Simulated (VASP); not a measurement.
Input:

```
CoGa
1.0
    2.81827     0.00000     0.00000
    0.00000     2.81827     0.00000
    0.00000     0.00000     2.81827
Ga Co
1 1
Cartesian
  1.40914   1.40914   1.40914
  0.00000   0.00000   0.00000
```

These are PBE GGA with D4 dispersion, VASP's PBE PAW potentials (set 64) (plane waves; VASP) values and carry that method's errors. Numerical set-up: 520 eV cut-off, 13×13×13 Γ-centred mesh, first-order Methfessel-Paxton smearing of 0.10 eV, potentials Ga_d Co.

Problem. The job: CoGa (CsCl type), 2 atoms, PBE-D4, static run, 520 eV, 13×13×13 Γ-centred mesh. Roughly how much core time does it take on a busy server core?

Solution. About 10 core-seconds (one run on a shared machine, a rough figure). It had 84 irreducible k-points, 15 bands, up to 624 plane waves and 13 electronic steps.

The compound is CoGa in the CsCl type structure. This cell is one point of a volume scan, at 0.97 of the reference volume.
